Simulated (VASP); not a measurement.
Data:

ZnTe is modelled in the cubic space group F-43m (No. 216), the zinc blende structure, Pearson symbol cF8. Lattice parameters: a = 6.175 Å, b = 6.175 Å, c = 6.175 Å, α = 90.00°, β = 90.00°, γ = 90.00°. Zn on 4a has 4 Te at 2.674 Å (tetrahedral). Te on 4d is surrounded by 4 Zn at 2.674 Å (tetrahedral). (Neighbours: up to the widest gap in distance over summed covalent radii, below 1.35, at either atom; cation-cation and far metal-metal contacts left out.)
(The calculation used a cell of 2 atoms; values per cell refer to that cell.)

Method: PBE GGA, VASP's PBE PAW potentials (set 64) (plane waves; VASP 6.6.1). Run with 480 eV cut-off, 8×8×8 Γ-centred mesh, Gaussian smearing of 0.050 eV, potentials Zn Te.

Each relaxation starts from this cell; other phases were not tried.

Problem. The cell is relaxed at 5 GPa. What happens?

Solution. The volume per atom goes from 29.44 to 26.92 Å³ (-8.5 %), and the cell becomes a = 5.994 Å, b = 5.994 Å, c = 5.994 Å, α = 90.00°, β = 90.00°, γ = 90.00°, space group F-43m. The gap on the mesh goes from 1.08 to 1.51 eV.

Problem. The cell is relaxed at 15 GPa. What happens?

Solution. The volume per atom goes from 29.44 to 23.90 Å³ (-18.8 %), and the cell becomes a = b = c = 5.7611 Å, α = β = γ = 90.00°, space group F-43m. The gap on the mesh goes from 1.08 to 1.88 eV.

Failed runs are left out, and for metals the shear rows, which the mesh's noise covers.

The compound is ZnTe in the zinc blende structure.
